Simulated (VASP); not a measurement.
Level of theory: PBE GGA, VASP's PBE PAW potentials (set 64) (plane waves; VASP).

Input for VASP

INCAR:
```
SYSTEM=Al, (111) planes slid
PREC=Normal; ENCUT=400; LREAL=Auto
LASPH=T; SYMPREC=1E-4
EDIFF=1E-5; NELM=100; NELMIN=4
ALGO=Normal
ISMEAR=1; SIGMA=0.1
GGA=PE
IBRION=2; NSW=0; ISIF=2
EDIFFG=-0.03
LWAVE=T; LCHARG=F
```

KPOINTS:
```
Automatic
0
gamma
 14 14 2
0 0 0
```

### POSCAR
```
Al, (111) planes slid
2.8637820
  1.0000000000   0.0000000000   0.0000000000
 -0.5000000000   0.8660254167   0.0000000000
  0.1874999564   0.1082533517   7.3484703095
Al
9
Cart
 -0.0000002500   0.0000004330   0.0007348470
  0.5000000576   0.2886751944   0.8172307316
  0.0000003653   0.5773499558   1.6337266162
  0.5000001729   0.8660255832   2.4502225007
  0.5000004806   0.2886749279   3.2667183853
 -0.0000005243   0.5773506635   4.0832216183
  0.4999997834   0.8660254249   4.8997175029
  0.4999995910   0.2886756356   5.7162133874
 -0.0000001013   0.5773503970   6.5327092720
```

POTCAR, in this order: Al (PBE.64 set). Program: vasp_std.

The resulting files:

OUTCAR:
```
 ion  position               nearest neighbor table
   1  1.000  1.000  0.000-   9 2.75   9 2.75   2 2.86   2 2.86   2 2.86   9 3.26
   2  0.639  0.319  0.111-   1 2.86   3 2.86   1 2.86   3 2.86   1 2.86   3 2.86
   3  0.278  0.639  0.222-   4 2.86   2 2.86   2 2.86   4 2.86   2 2.86   4 2.86
   4  0.917  0.958  0.333-   3 2.86   5 2.86   5 2.86   3 2.86   5 2.86   3 2.86
   5  0.556  0.278  0.445-   4 2.86   4 2.86   4 2.86   6 2.86   6 2.86   6 2.86
   6  0.194  0.597  0.556-   7 2.86   7 2.86   7 2.86   5 2.86   5 2.86   5 2.86
   7  0.833  0.917  0.667-   8 2.86   6 2.86   6 2.86   8 2.86   6 2.86   8 2.86
   8  0.472  0.236  0.778-   7 2.86   9 2.86   9 2.86   7 2.86   9 2.86   7 2.86
   9  0.111  0.556  0.889-   1 2.75   1 2.75   8 2.86   8 2.86   8 2.86   1 3.26
  LATTYP: Found a base centered monoclinic cell.
 ALAT       =     4.9602159444
 B/A-ratio  =     0.5773502735
 C/A-ratio  =     4.2444823205
 COS(beta)  =    -0.0294500057
 Subroutine PRICEL returns:
 Original cell was already a primitive cell.
 Subroutine GETGRP returns: Found  4 space group operations
The static configuration has the point symmetry C_1h.
 The point group associated with its full space group is C_2h.
The dynamic configuration has the point symmetry C_1h.
 Subroutine INISYM returns: Found  4 space group operations
 Subroutine IBZKPT returns following result:
 Found    114 irreducible k-points:

 Following reciprocal coordinates:
            Coordinates               Weight
  0.000000  0.000000  0.000000      1.000000
  0.071429 -0.000000  0.000000      2.000000
  0.142857  0.000000  0.000000      2.000000
  0.214286 -0.000000 -0.000000      2.000000
  0.285714 -0.000000  0.000000      2.000000
  0.357143 -0.000000 -0.000000      2.000000
  0.428571 -0.000000 -0.000000      2.000000
  0.500000 -0.000000  0.000000      1.000000
  0.000000  0.071429  0.000000      4.000000
  0.071429  0.071429  0.000000      4.000000
  0.142857  0.071429  0.000000      4.000000
  0.214286  0.071429  0.000000      4.000000
  0.285714  0.071429  0.000000      4.000000
  0.357143  0.071429 -0.000000      4.000000
  0.428571  0.071429 -0.000000      4.000000
  0.000000  0.142857  0.000000      4.000000
  0.071429  0.142857  0.000000      4.000000
  0.142857  0.142857  0.000000      4.000000
  0.214286  0.142857  0.000000      4.000000
  0.285714  0.142857  0.000000      4.000000
  0.357143  0.142857 -0.000000      4.000000
  0.428571  0.142857  0.000000      2.000000
 -0.071429  0.142857  0.000000      2.000000
  0.000000  0.214286  0.000000      4.000000
  0.071429  0.214286  0.000000      4.000000
  0.142857  0.214286  0.000000      4.000000
  0.214286  0.214286  0.000000      4.000000
  0.285714  0.214286  0.000000      4.000000
  0.357143  0.214286  0.000000      4.000000
 -0.142857  0.214286 -0.000000      4.000000
  0.000000  0.285714  0.000000      4.000000
  0.071429  0.285714 -0.000000      4.000000
  0.142857  0.285714  0.000000      4.000000
  0.214286  0.285714  0.000000      4.000000
  0.285714  0.285714  0.000000      4.000000
  0.357143  0.285714 -0.000000      2.000000
 -0.214286  0.285714  0.000000      4.000000
 -0.142857  0.285714  0.000000      2.000000
  0.000000  0.357143  0.000000      4.000000
  0.071429  0.357143  0.000000      4.000000
   k-points           NKPTS =    114   k-points in BZ     NKDIM =    114   number of bands    NBANDS=     18
   number of dos      NEDOS =    301   number of ions     NIONS =      9
   total plane-waves  NPLWV =  21168
   dimension x,y,z NGX =    14 NGY =   14 NGZ =  108
   dimension x,y,z NGXF=    28 NGYF=   28 NGZF=  216
   ions per type =               9
   PREC   = normal    normal or accurate (medium, high low for compatibility)
   ISTART =      0    job   : 0-new  1-cont  2-samecut
...
```

File OSZICAR:
```
       N       E                     dE             d eps       ncg     rms          rms(c)
DAV:   1     0.278179848543E+02    0.27818E+02   -0.79142E+03  4104   0.925E+02
DAV:   2    -0.311088844182E+02   -0.58927E+02   -0.56888E+02  5360   0.125E+02
DAV:   3    -0.337135053614E+02   -0.26046E+01   -0.24646E+01  5478   0.227E+01
DAV:   4    -0.338109257909E+02   -0.97420E-01   -0.83618E-01  5184   0.315E+00
DAV:   5    -0.338215091979E+02   -0.10583E-01   -0.10038E-01  5358   0.475E-01    0.389E+00
DAV:   6    -0.337064545638E+02    0.11505E+00   -0.34805E-02  5024   0.818E-01    0.227E+00
DAV:   7    -0.336232847710E+02    0.83170E-01   -0.46818E-02  5062   0.119E+00    0.297E-01
DAV:   8    -0.336266966575E+02   -0.34119E-02   -0.59641E-02  5064   0.981E-01    0.288E-01
DAV:   9    -0.336218341430E+02    0.48625E-02   -0.41360E-02  5222   0.824E-01    0.152E-01
DAV:  10    -0.336214968062E+02    0.33734E-03   -0.22353E-03  5024   0.244E-01    0.467E-02
DAV:  11    -0.336215131950E+02   -0.16389E-04   -0.22057E-04  5022   0.827E-02    0.487E-02
DAV:  12    -0.336215179476E+02   -0.47526E-05   -0.21085E-05  2838   0.177E-02
   1 F= -.33621518E+02 E0= -.33621368E+02  d E =-.450325E-03
```

OUTCAR:
```
------------------------ aborting loop because EDIFF is reached ----------------------------------------
  FORCE on cell =-STRESS in cart. coord.  units (eV):
  Direction    XX          YY          ZZ          XY          YZ          ZX
  --------------------------------------------------------------------------------------
  Total       -0.6911167     -0.4134172     -0.4034850     -0.2404948     -0.0979288     -0.1696177
  in kB       -7.4082307     -4.4315094     -4.3250441     -2.5779165     -1.0497207     -1.8181695
  external PRESSURE =      -5.3882614 kB  Pullay stress =       0.0000000 kB
  volume of cell :      149.47
      direct lattice vectors                 reciprocal lattice vectors
     2.863782000  0.000000000  0.000000000     0.349188590  0.201604124 -0.011879638
    -1.431891000  2.480108000  0.000000000     0.000000000  0.403208247 -0.005939827
     0.536959000  0.310014000 21.044417000     0.000000000  0.000000000  0.047518541
 POSITION                                       TOTAL-FORCE (eV/Angst)
 -----------------------------------------------------------------------------------
      1.43189      2.48011      0.00210        -0.072170     -0.041667      0.179793
      1.43189      0.82670      2.34037        -0.023426     -0.013525      0.014695
      0.00000      1.65340      4.67864         0.009534      0.005504      0.001740
      1.43189      2.48011      7.01690        -0.001558     -0.000899      0.003232
      1.43189      0.82670      9.35517        -0.000000     -0.000000      0.000000
     -0.00000      1.65341     11.69346         0.001558      0.000899     -0.003232
      1.43189      2.48011     14.03172        -0.009534     -0.005504     -0.001740
      1.43189      0.82670     16.36999         0.023426      0.013525     -0.014695
     -0.00000      1.65341     18.70826         0.072170      0.041667     -0.179793
 -----------------------------------------------------------------------------------
    total drift:                                0.000318      0.000222     -0.000088
  FREE ENERGIE OF THE ION-ELECTRON SYSTEM (eV)
  ---------------------------------------------------
  free  energy   TOTEN  =       -33.6215179476 eV

  energy  without entropy=      -33.6210676224  energy(sigma->0) =      -33.62136784
```
(Selected blocks of OUTCAR.)

### OUTCAR
```
 val. band max:        7.9179674645   @ k =   0.2857   0.2143   0.5000

 cond. band min:       7.9263272987   @ k =   0.2143   0.3571   0.0000


 Fermi energy:         7.9245946890

 k-point     1 :       0.0000    0.0000    0.0000
  band No.  band energies     occupation
      1      -3.1578      2.00000
      2      -2.8261      2.00000
      3      -2.8215      2.00000
      4      -1.8277      2.00000
      5      -1.8259      2.00000
      6      -0.1804      2.00000
      7      -0.1800      2.00000
      8       2.0926      2.00000
      9       2.0942      2.00000
     10       4.9768      2.00000
     11       4.9800      2.00000
     12       8.4199     -0.00000
     13       8.4270     -0.00000
     14      12.3824      0.00000
     15      12.3977      0.00000
     16      16.7253      0.00000
     17      16.7798      0.00000
     18      18.6276      0.00000

 k-point     2 :       0.0714   -0.0000    0.0000
  band No.  band energies     occupation
      1      -3.0349      2.00000
      2      -2.7134      2.00000
      3      -2.6891      2.00000
      4      -1.7287      2.00000
      5      -1.6814      2.00000
      6      -0.0950      2.00000
      7      -0.0249      2.00000
      8       2.1656      2.00000
      9       2.2573      2.00000
     10       5.0377      2.00000
     11       5.1498      2.00000
     12       8.4675     -0.00000
     13       8.5972     -0.00000
     14      12.4121      0.00000
     15      12.5465      0.00000
     16      16.3767      0.00000
     17      16.5056      0.00000
     18      16.7329      0.00000

 k-point     3 :       0.1429    0.0000    0.0000
  band No.  band energies     occupation
      1      -2.6671      2.00000
      2      -2.3581      2.00000
      3      -2.3104      2.00000
      4      -1.3877      2.00000
      5      -1.2934      2.00000
      6       0.2304      2.00000
      7       0.3701      2.00000
      8       2.4739      2.00000
      9       2.6559      2.00000
...
```

The cell is a supercell, built from Al (fcc). VASP warned that the highest band is occupied, so more bands are needed.
